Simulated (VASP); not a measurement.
## Ga2SbP (distorted ordered alloy on zincblende lattice): one PBE single-point calculation in two programs

```yaml
crystal:
  lattice:
    - [2.08730, 1.13160, 6.63850]
    - [-2.02520, 1.19630, 6.60820]
    - [0.08700, -2.41810, 6.63920]
  atoms:
    - { symbol: P, position: [0.98100, 0.98570, 0.04120] }
    - { symbol: Sb, position: [0.48440, 0.52020, 0.49550] }
    - { symbol: Ga, position: [0.60080, 0.66240, 0.62770] }
    - { symbol: Ga, position: [0.10000, 0.13670, 0.12390] }
```

The two codes use different PAW datasets and cutoffs. VASP's cell holds 36 valence electrons and the unnamed code's 46. The unnamed code's stress includes a Pulay correction; VASP's doesn't.

Cutoffs: 520 eV in VASP, 420 eV in the unnamed code. k meshes: 6×6×6 and 6×6×6.

```csv
,VASP,unnamed code
gap between bands v and c on the k mesh,0.11 eV,0.11 eV
least direct gap on the k mesh,0.11 eV,0.11 eV
pressure,3.3 GPa,3.3 GPa
largest force,1.10 eV/Å,1.10 eV/Å
```

Forces (eV/Å), VASP:

| atom | Fx | Fy | Fz |
| --- | --- | --- | --- |
| P | -0.499 | 0.926 | -0.318 |
| Sb | -0.418 | -0.349 | 0.134 |
| Ga | 0.467 | -0.833 | 0.538 |
| Ga | 0.450 | 0.256 | -0.354 |

unnamed code:

```tsv
atom	Fx	Fy	Fz
P	-0.500	0.931	-0.323
Sb	-0.415	-0.348	0.135
Ga	0.468	-0.837	0.526
Ga	0.446	0.255	-0.338
```

The PBE single point behind this (4 atoms in its input) needed 9.9 min on one MPI rank of Intel Xeon Platinum 8488C. Command: `mpirun -np 1 vasp_std`. The host was shared with other jobs.
